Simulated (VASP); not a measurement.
Data:

```
CELL_PARAMETERS angstrom
      1.57070    -2.72052     0.00000
      1.57070     2.72052     0.00000
      0.00000     0.00000     3.49139
ATOMIC_POSITIONS crystal
  Hf 0.99204 0.99204 0.00000
  B  0.33333 0.66667 0.50000
  B  0.66667 0.33333 0.50000
```

Method: PBE GGA, VASP's PBE PAW potentials (set 64) (plane waves; VASP). Numerical set-up: 600 eV cut-off, 10×10×8 Γ-centred mesh, first-order Methfessel-Paxton smearing of 0.10 eV, potentials Hf_pv B.

Give the force on each atom (eV/Å).

```
atom      Fx      Fy     Fz
----  ------  ------  -----
Hf1    0.340   0.000  0.000
B2    -0.170   0.002  0.000
B3    -0.170  -0.002  0.000
```

Give the stress tensor in GPa (positive for a compressed cell).

```
0.04  0.00  0.00
0.00  0.02  0.00
0.00  0.00  0.03
```
The pressure is its mean diagonal, 0.03 GPa.

The compound is HfB2 in the AlB2 type structure. This cell was strained or had an atom moved on purpose.
